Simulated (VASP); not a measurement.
```yaml
crystal:
  lattice:
    - [2.82164, 0.00000, 0.00000]
    - [0.00000, 2.81290, 0.00000]
    - [0.00000, 0.00000, 3.67289]
  atoms:
    - { symbol: Cu, position: [0.00000, 0.00000, 0.00000] }
    - { symbol: Au, position: [0.51767, 0.50000, 0.50000] }
```

The numbers are results of PBE GGA, VASP's PBE PAW potentials (set 64) (plane waves; VASP), not measurements. Run with 400 eV cut-off, 12×12×9 Γ-centred mesh, first-order Methfessel-Paxton smearing of 0.10 eV, potentials Cu Au.

Unless said otherwise, spin-orbit coupling is left out, though it shifts the bands of the heavy elements here.

**Question.** Estimate the energy per atom (σ→0), pressure, largest force, band gap (on the k-mesh) with the smallest direct gap where there is one.

**Answer.** 
```json
{
  "band gap (on the k-mesh)": "none (metal, semimetal or under 0.01 eV)",
  "energy per atom (σ→0)": "-339.8 kJ/mol-atom",
  "pressure": "4.27 GPa",
  "largest_force": "0.00695 Ry/bohr"
}
```

The absolute energy has meaning only against runs of the same code, potentials and settings.

The compound is CuAu in the L1_0 structure. The cell was not relaxed at this level, atoms are displaced from their ideal sites.
